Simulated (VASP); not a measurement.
# Ca3Be (Fm-3m) in VASP: single point with LDA

Aim: the single point of Ca3Be with LDA.

All numbers are computed with VASP 6.6.1; they aren't measurements. Logs are shortened: lines on timing, memory, paths and dates and some standing lists are left out, and cuts for length are marked.

## Step 1: The structure

Symmetry: Fm-3m, No. 225, cubic system. Conventional cell: a = 8.013 Å, b = 8.013 Å, c = 8.013 Å, α = 90.00°, β = 90.00°, γ = 90.00°. Around Be (site symmetry m-3m) lie 8 Ca at 3.47 Å. Ca (site symmetry m-3m) is surrounded by 8 Ca at 3.47 Å. Around Ca (site symmetry -43m) lie 4 Ca at 3.47 Å and 4 Be at 3.47 Å.

The cell was built by a generator and needn't be a form met in nature.

## Step 2: Single point, LDA

Input file INCAR:

```
SYSTEM = Ca3Be
ALGO = Fast
EDIFF = 1E-6
ENCUT = 520
ISIF = 2
ISMEAR = 0
LASPH = .TRUE.
LCHARG = .TRUE.
LELF = .TRUE.
LREAL = .FALSE.
LVHAR = .TRUE.
LWAVE = .FALSE.
NBANDS = 24
NELM = 60
PREC = Accurate
SIGMA = 0.1
```

Input file KPOINTS:

```
k-points
0
G
  4 4 4
  0 0 0
```

Input file POSCAR:

```
Ca3Be
1.0
   -4.0066555900      0.0000000000      4.0066555900
    0.0000000000      4.0066555900      4.0066555900
   -4.0066555900      4.0066555900      0.0000000000
Be Ca
1 3
Direct
    0.0000000000      0.0000000000      0.0000000000
    0.5000000000      0.5000000000      0.5000000000
    0.7500000000      0.7500000000      0.7500000000
    0.2500000000      0.2500000000      0.2500000000
```

Potentials or basis: VASP PAW LDA potentials, release 64 (Be, Ca_sv).

Started as:

```
> cat potpaw_LDA.64/Be/POTCAR potpaw_LDA.64/Ca_sv/POTCAR > POTCAR
> mpirun -np 1 vasp_std > vasp.out
```

OUTCAR:

```text
SYSTEM = Ca3Be
   EDIFF = 1E-6
   ENCUT = 520
   ISIF = 2
   ISMEAR = 0
   LASPH = .TRUE.
   LREAL = .FALSE.
   NELM = 60
   PREC = Accurate

 ion  position               nearest neighbor table
   1  0.000  0.000  0.000-
   2  0.500  0.500  0.500-
   3  0.750  0.750  0.750-
   4  0.250  0.250  0.250-

  LATTYP: Found a face centered cubic cell.
 ALAT       =     8.0133111800

  Lattice vectors:

 A1 = (  -4.0066555900,   0.0000000000,   4.0066555900)
 A2 = (   0.0000000000,   4.0066555900,   4.0066555900)
 A3 = (  -4.0066555900,   4.0066555900,   0.0000000000)

Analysis of symmetry for initial positions (statically):
=====================================================================
 Subroutine PRICEL returns:
 Original cell was already a primitive cell.

 Routine SETGRP: Setting up the symmetry group for a
 face centered cubic supercell.

 Subroutine GETGRP returns: Found 48 space group operations
 (whereof 48 operations were pure point group operations)
 out of a pool of 48 trial point group operations.

The static configuration has the point symmetry O_h .

Analysis of symmetry for dynamics (positions and initial velocities):
=====================================================================
 Subroutine PRICEL returns:
 Original cell was already a primitive cell.

 Routine SETGRP: Setting up the symmetry group for a
 face centered cubic supercell.

 Subroutine GETGRP returns: Found 48 space group operations
 (whereof 48 operations were pure point group operations)
 out of a pool of 48 trial point group operations.

The dynamic configuration has the point symmetry O_h .

 Subroutine INISYM returns: Found 48 space group operations
 (whereof 48 operations are pure point group operations),
 and found     1 'primitive' translations

----------------------------------------------------------------------------------------

                                     Primitive cell

  volume of cell :     128.6400

  direct lattice vectors                    reciprocal lattice vectors
    -4.006655590  0.000000000  4.006655590    -0.124792358 -0.124792358  0.124792358
     0.000000000  4.006655590  4.006655590     0.124792358  0.124792358  0.124792358
    -4.006655590  4.006655590  0.000000000    -0.124792358  0.124792358 -0.124792358

  length of vectors
     5.666266675  5.666266675  5.666266675     0.216146705  0.216146705  0.216146705

  position of ions in fractional coordinates (direct lattice)
     0.000000000  0.000000000  0.000000000
     0.500000000  0.500000000  0.500000000
     0.750000000  0.750000000  0.750000000
     0.250000000  0.250000000  0.250000000

  ion indices of the primitive-cell ions
   primitive index   ion index
                 1           1
                 2           2
                 3           3
                 4           4

----------------------------------------------------------------------------------------

 KPOINTS: k-points

Automatic generation of k-mesh.
 Grid dimensions read from file:
 generate k-points for:    4    4    4

 Generating k-lattice:

  Cartesian coordinates                     Fractional coordinates (reciprocal lattice)
    -0.031198090 -0.031198090  0.031198090     0.250000000  0.000000000  0.000000000
     0.031198090  0.031198090  0.031198090     0.000000000  0.250000000  0.000000000
    -0.031198090  0.031198090 -0.031198090     0.000000000  0.000000000  0.250000000

  Length of vectors
     0.054036676  0.054036676  0.054036676

  Shift w.r.t. Gamma in fractional coordinates (k-lattice)
     0.000000000  0.000000000  0.000000000

 Subroutine IBZKPT returns following result:
 ===========================================

 Found      8 irreducible k-points:

 Following reciprocal coordinates:
            Coordinates               Weight
  0.000000  0.000000  0.000000      1.000000
  0.250000  0.000000  0.000000      8.000000
  0.500000  0.000000  0.000000      4.000000
  0.250000  0.250000  0.000000      6.000000
  0.500000  0.250000  0.000000     24.000000
 -0.250000  0.250000  0.000000     12.000000
  0.500000  0.500000  0.000000      3.000000
 -0.250000  0.500000  0.250000      6.000000
   k-points           NKPTS =      8   k-points in BZ     NKDIM =      8   number of bands    NBANDS=     24
   number of dos      NEDOS =    301   number of ions     NIONS =      4
   total plane-waves  NPLWV =  74088
   dimension x,y,z NGX =    42 NGY =   42 NGZ =   42
   dimension x,y,z NGXF=    84 NGYF=   84 NGZF=   84
   ions per type =               1   3
   NGX,Y,Z   is equivalent  to a cutoff of  12.32, 12.32, 12.32 a.u.
   NGXF,Y,Z  is equivalent  to a cutoff of  24.65, 24.65, 24.65 a.u.
 SYSTEM =  Ca3Be
   PREC   = accura    normal or accurate (medium, high low for compatibility)
   ISTART =      0    job   : 0-new  1-cont  2-samecut
   ICHARG =      2    charge: 1-file 2-atom 10-const
   ISPIN  =      1    spin polarized calculation?
   LNONCOLLINEAR =      F non collinear calculations
   LSORBIT =      F    spin-orbit coupling
   LASPH  =      T    aspherical Exc in radial PAW
   ENCUT  =  520.0 eV  38.22 Ry    6.18 a.u.  10.54 10.54 10.54*2*pi/ulx,y,z
   NELM   =     60;   NELMIN=  2; NELMDL= -5     # of ELM steps
   EDIFF  = 0.1E-05   stopping-criterion for ELM
   LREAL  =      F    real-space projection
   EDIFFG = 0.1E-04   stopping-criterion for IOM
   NSW    =      0    number of steps for IOM
   IBRION =     -1    ionic relax: 0-MD 1-quasi-New 2-CG
   NFREE  =      0    steps in history (QN), initial steepest desc. (CG)
   ISIF   =      2    stress and relaxation
   ISYM   =      2    0-nonsym 1-usesym 2-fastsym
   POTIM  = 0.5000    time-step for ionic-motion
   TEBEG  =    0.0;   TEEND  =   0.0 temperature during run
   PSTRESS=    0.0 pullay stress
   NELECT =      32.0000    total number of electrons
   NUPDOWN=      -1.0000    fix difference up-down
   EMIN   =  10.00;   EMAX   =-10.00  energy-range for DOS
   EFERMI =   0.00;   METHOD = LEGACY
   ISMEAR =     0;   SIGMA  =   0.10  broadening in eV -4-tet -1-fermi 0-gaus
   EFERMI_NEDOS =   21; number of points for ismear=-14 and -15
   IALGO  =     68    algorithm
   IMIX   =      4    mixing-type and parameters
     AMIX     =   0.40;   BMIX     =  1.00
     AMIX_MAG =   1.60;   BMIX_MAG =  1.00
  volume/ion in A,a.u.               =      32.16       217.03
  Fermi-wavevector in a.u.,A,eV,Ry     =   1.029594  1.945651 14.423053  1.060065
  Thomas-Fermi vector in A             =   2.163650
   LORBIT       =      0    0 simple, 1 ext, 2 COOP (PROOUT), +10 PAW based schemes
   GGA     = CA    functional components
   LHFCALC =     F    Hartree Fock is set to
   AEXX    =    0.0000 exact exchange contribution
   IVDW    =     0    specifies the selected vdW correction
   LEPSILON=     F    determine dielectric tensor
   LRPA    =     F    only Hartree local field effects (RPA)
 non-spin polarized calculation
 RMM-DIIS sequential band-by-band and
 Gauss-broadening in eV      SIGMA  =   0.10
  energy-cutoff  :      520.00
  volume of cell :      128.64
 maximum number of plane-waves:      3479
   NGX = 21   NGY = 21   NGZ = 21

 number of electron      32.0000009 magnetization

 Free energy of the ion-electron system (eV)
  ---------------------------------------------------
  ext. energy  EPLUGINS =         0.00000000
  ---------------------------------------------------
  free energy    TOTEN  =        -8.98350862 eV

  energy without entropy =       -8.92341467  energy(sigma->0) =       -8.95346165

 E-fermi :   1.9784     XC(G=0):  -8.3807

 val. band max:        1.9383579157   @ k =   0.5000   0.2500   0.0000
 cond. band min:       2.0080015201   @ k =   0.0000   0.0000   0.0000
 fundamental gap:      0.0696436045
 Fermi energy:         1.9784064136

 k-point     1 :       0.0000    0.0000    0.0000
  band No.  band energies     occupation
      1     -39.3432      2.00000
      2     -39.0897      2.00000
      3     -39.0829      2.00000
      4     -20.6842      2.00000
      5     -20.6842      2.00000
      6     -20.6842      2.00000
[... 16 lines left out ...]
     23       5.6903      0.00000
     24       5.6980      0.00000

 k-point     2 :       0.2500    0.0000    0.0000
  band No.  band energies     occupation
      1     -39.3417      2.00000
      2     -39.0896      2.00000
      3     -39.0845      2.00000
      4     -20.6911      2.00000
      5     -20.6911      2.00000
      6     -20.6861      2.00000
[... 16 lines left out ...]
     23       4.9737      0.00000
     24       5.0952      0.00000

 k-point     3 :       0.5000    0.0000    0.0000
  band No.  band energies     occupation
      1     -39.3402      2.00000
      2     -39.0884      2.00000
      3     -39.0873      2.00000
      4     -20.6975      2.00000
      5     -20.6975      2.00000
      6     -20.6842      2.00000
[... 16 lines left out ...]
     23       4.6280      0.00000
     24       4.6280      0.00000

 k-point     4 :       0.2500    0.2500    0.0000
  band No.  band energies     occupation
      1     -39.3412      2.00000
      2     -39.0899      2.00000
      3     -39.0847      2.00000
      4     -20.7000      2.00000
      5     -20.7000      2.00000
      6     -20.6742      2.00000
[... 16 lines left out ...]
     23       4.7892      0.00000
     24       4.8165      0.00000

 k-point     5 :       0.5000    0.2500    0.0000
  band No.  band energies     occupation
      1     -39.3397      2.00000
      2     -39.0892      2.00000
      3     -39.0870      2.00000
      4     -20.7064      2.00000
      5     -20.7026      2.00000
      6     -20.6771      2.00000
[... 16 lines left out ...]
     23       4.3275      0.00000
     24       4.7635      0.00000

 k-point     6 :      -0.2500    0.2500    0.0000
  band No.  band energies     occupation
      1     -39.3402      2.00000
      2     -39.0891      2.00000
      3     -39.0865      2.00000
      4     -20.6979      2.00000
      5     -20.6925      2.00000
      6     -20.6915      2.00000
[... 16 lines left out ...]
     23       4.6992      0.00000
     24       4.7310      0.00000

 k-point     7 :       0.5000    0.5000    0.0000
  band No.  band energies     occupation
      1     -39.3392      2.00000
      2     -39.0902      2.00000
      3     -39.0865      2.00000
      4     -20.7148      2.00000
      5     -20.7148      2.00000
      6     -20.6606      2.00000
[... 16 lines left out ...]
     23       4.4101      0.00000
     24       4.4101      0.00000

 k-point     8 :      -0.2500    0.5000    0.2500
  band No.  band energies     occupation
      1     -39.3392      2.00000
      2     -39.0883      2.00000
      3     -39.0883      2.00000
      4     -20.7154      2.00000
      5     -20.6876      2.00000
      6     -20.6876      2.00000
[... 16 lines left out ...]
     23       4.2578      0.00000
     24       5.0615      0.00000

------------------------ aborting loop because EDIFF is reached ----------------------------------------

  FORCE on cell =-STRESS in cart. coord.  units (eV):
  Direction    XX          YY          ZZ          XY          YZ          ZX
  --------------------------------------------------------------------------------------
  -------------------------------------------------------------------------------------
  Total       -2.8454095     -2.8454095     -2.8454095     -0.0000000      0.0000000      0.0000000
  in kB      -35.4388258    -35.4388258    -35.4388258     -0.0000000      0.0000000      0.0000000
  external PRESSURE =     -35.4388258 kB  Pullay stress =       0.0000000 kB

 VOLUME and BASIS-vectors are now :
 -----------------------------------------------------------------------------
  energy-cutoff  :      520.00
  volume of cell :      128.64
      direct lattice vectors                 reciprocal lattice vectors
    -4.006655590  0.000000000  4.006655590    -0.124792358 -0.124792358  0.124792358
     0.000000000  4.006655590  4.006655590     0.124792358  0.124792358  0.124792358
    -4.006655590  4.006655590  0.000000000    -0.124792358  0.124792358 -0.124792358

 POSITION                                       TOTAL-FORCE (eV/Angst)
 -----------------------------------------------------------------------------------
      0.00000      0.00000      0.00000         0.000000     -0.000000     -0.000000
     -4.00666      4.00666      4.00666         0.000000     -0.000000     -0.000000
     -6.00998      6.00998      6.00998        -0.000000      0.000000      0.000000
     -2.00333      2.00333      2.00333         0.000000     -0.000000     -0.000000
 -----------------------------------------------------------------------------------
    total drift:                                0.000000     -0.000000      0.000000

  FREE ENERGIE OF THE ION-ELECTRON SYSTEM (eV)
  ---------------------------------------------------
  free  energy   TOTEN  =        -8.9835086232 eV

  energy  without entropy=       -8.9234146730  energy(sigma->0) =       -8.95346165
```

It took 30 s on 1 thread of Intel Xeon Platinum 8559C (Emerald Rapids), shared host; peak memory 0.2 GiB.

What came out:

```yaml
Free_energy: -8.9835 eV
Pressure: -3.5 GPa
Band_gap_on_the_k_mesh: none (metal or under the smearing width)
```
